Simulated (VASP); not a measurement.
These are PBE GGA, VASP's PBE PAW potentials (set 64) (plane waves; VASP 6.6.1) values and carry that method's errors.

Input for VASP

**POSCAR**
```
NbC
1
    0.0000000000     2.2413057010     2.2413057010
    2.2413057010    -0.0000000000     2.2413057010
    2.2413057010     2.2413057010    -0.0000000000
Nb C
1 1
Direct
  0.0000000000   0.0000000000   0.0000000000
  0.5000000000   0.5000000000   0.5000000000
```

### KPOINTS
```
Regular mesh
0
gamma
  16 16 16
```

**INCAR**
```
# general
SYSTEM  = NbC
PREC    = Accurate
ENCUT   = 520   # plane-wave cut-off (eV)
LREAL   = .FALSE.   # projection in real space or not
LASPH   = .TRUE.   # aspherical one-centre terms

# electronic loop
EDIFF   = 1E-7   # SCF stop (eV)
NELM    = 100   # most electronic steps
ALGO    = Normal   # blocked Davidson
LMAXMIX = 4

# smearing
ISMEAR  = -5

# functional
GGA     = PE

# ions
ISIF    = 2   # forces and stress, cell fixed

# output
LWAVE   = .FALSE.
LCHARG  = .TRUE.
LORBIT  = 11   # lm-projected
NEDOS   = 601
```

POTCAR, in this order: Nb_sv C (PBE.64 set). Program: vasp_std.

**Question.** What will the output report for the number of irreducible k-points (NKPTS), number of bands (NBANDS), largest plane-wave count, number of space-group operations, FFT grid (NGX, NGY, NGZ)?

**Answer.** 
The number of irreducible k-points (NKPTS) comes out as 145. The number of bands (NBANDS) is 12 and the largest plane-wave count is 620. The number of space-group operations is 48 and the FFT grid (NGX, NGY, NGZ) comes out as 24 × 24 × 24.

The compound is NbC in the rock salt structure. It was relaxed first. The electron count is odd and the run is not spin-polarised, which forces a metal.
